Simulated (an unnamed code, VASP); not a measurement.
Two plane-wave programs on Zr2TaO6

```
Zr Ta O
1.0
     0.00000    3.71257    3.71257
     3.71257    0.00000    3.71257
     3.71257    3.71257    0.00000
Zr Ta O
2 1 6
Direct
  0.25000 0.25000 0.25000
  0.75000 0.75000 0.75000
  0.00000 0.00000 0.00000
  0.73938 0.26062 0.26062
  0.26062 0.73938 0.26062
  0.26062 0.73938 0.73938
  0.73938 0.26062 0.73938
  0.26062 0.26062 0.73938
  0.73938 0.73938 0.26062
```

Change from the starting cell: species swapped into the K2PdCl6 type (Fm-3m, No. 225).

Alike in both runs: functional PBE; k mesh 10 × 10 × 10; occupations gaussian, width 0.1 eV; no spin polarisation.

The unnamed code relaxed the structure, and its values are those at the end. VASP's run is a single point on that final structure, the one shown.

|  | VASP | unnamed code |
| --- | --- | --- |
| version | VASP 6.6.1 | unnamed code |
| potentials or method | VASP PAW PBE potentials, release 64 (Zr_sv, Ta_pv, O) | scalar-relativistic, plane waves, PAW |
| plane-wave cutoff (eV) | 520 | 420 |
| valence electrons in the cell | 71 | 73 |

The unnamed code gave:

- gap on the k mesh at the Fermi level (eV): none
- pressure (GPa): 0.0
- rms of the force components (eV/Å): 0.000

**Question.** Estimate VASP's values.

**Answer.** gap on the k mesh at the Fermi level (eV): none; pressure (GPa): 0.8; rms of the force components (eV/Å): 0.053.

A gap of «none» marks a metal or a gap that the smearing closes. With one functional, cell and mesh, what is left measures potentials, basis and numerics. The two sets of potentials don't hold the same shells in valence.

Caveats: an odd number of electrons without spin polarisation forces a metal; a magnetic or distorted state may lie lower. The runs have no spin-orbit coupling, so splittings on Ta are missing.

How long it took:

|  | unnamed code | VASP |
| --- | --- | --- |
| wall time | 65 s | not given |
| run on | 1 thread | 1 core |
| processor | Arm Neoverse V1 | Intel Xeon Platinum 8488C (Sapphire Rapids) |
| launch command | `dft run input.yaml --threads 1 --pin off --max-ram 2048MiB --backend cpu --events-out ev --progress --plain --runs-dir out` | `mpirun -np 1 vasp_std > vasp.out` |

Each time is that of a single run on a host shared with other jobs, which can slow it. The unnamed code's time covers its whole relaxation, of 4 steps. The unnamed code was a development build. These times show the scale of the cost.
